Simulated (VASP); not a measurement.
These are PBEsol GGA, VASP's PBE PAW potentials (set 64) (plane waves; VASP) values and carry that method's errors.

The input files of a VASP run:

INCAR:
```
SYSTEM = MnAs
PREC = Accurate; ENCUT = 400; LREAL = .False.
LASPH = .True.; ICHARG = 11
EDIFF = 1E-7; NELM = 100; ALGO = Normal
LMAXMIX = 4
ISMEAR = 0; SIGMA = 0.05
GGA = PS
MAGMOM = 2*3.0 2*-0.1
ISPIN = 2
LWAVE = .False.; LCHARG = .False.; LORBIT = 11
```

### KPOINTS
```
k-points along high-symmetry lines
10
Line-mode
Reciprocal
  0.000000   0.000000   0.000000 ! GAMMA
  0.500000  -0.000000   0.000000 ! M

  0.500000  -0.000000   0.000000 ! M
  0.333333   0.333333   0.000000 ! K

  0.333333   0.333333   0.000000 ! K
  0.000000   0.000000   0.000000 ! GAMMA

  0.000000   0.000000   0.000000 ! GAMMA
  0.000000   0.000000   0.500000 ! A

  0.000000   0.000000   0.500000 ! A
  0.500000  -0.000000   0.500000 ! L

  0.500000  -0.000000   0.500000 ! L
  0.333333   0.333333   0.500000 ! H

  0.333333   0.333333   0.500000 ! H
  0.000000   0.000000   0.500000 ! A

  0.500000  -0.000000   0.500000 ! L
  0.500000  -0.000000   0.000000 ! M

  0.333333   0.333333   0.500000 ! H
  0.333333   0.333333   0.000000 ! K
```

POSCAR:
```
MnAs
1
    4.1960387373     0.0000000000     0.0000000000
   -2.0980193686     3.6338758921     0.0000000000
    0.0000000000     0.0000000000     4.8470258615
Mn As
2 2
Direct
  0.3333330000   0.6666670000   0.9374787904
  0.6666670000   0.3333330000   0.4374787904
  0.3333330000   0.6666670000   0.4375212096
  0.6666670000   0.3333330000   0.9375212096
```

POTCAR, in this order: Mn_pv As (PBE.64 set). Program: vasp_std. Read from the step before: CHGCAR.

Q: What will the output report for the number of irreducible k-points (NKPTS), number of bands (NBANDS), largest plane-wave count, number of space-group operations, FFT grid (NGX, NGY, NGZ)?

A: 
```json
{
  "number of irreducible k-points (NKPTS)": "90",
  "number of bands (NBANDS)": "25",
  "largest_plane_wave_count": "1362",
  "number_of_space_group_operations": "12",
  "FFT grid (NGX, NGY, NGZ)": "28 × 28 × 32"
}
```

The structure was generated: MnAs was put into the wurtzite type (P6_3mc), which need not be its known phase. It was relaxed first, which changed the volume by -30 %. The relaxed cell has space group P6_3/mmc only within a loose tolerance: Mn and As lie almost, but not exactly, in common flat layers, so VASP finds just the 12 operations of P6_3mc. Each Mn has five As neighbours, so this is not the NiAs type, which has the same space group.
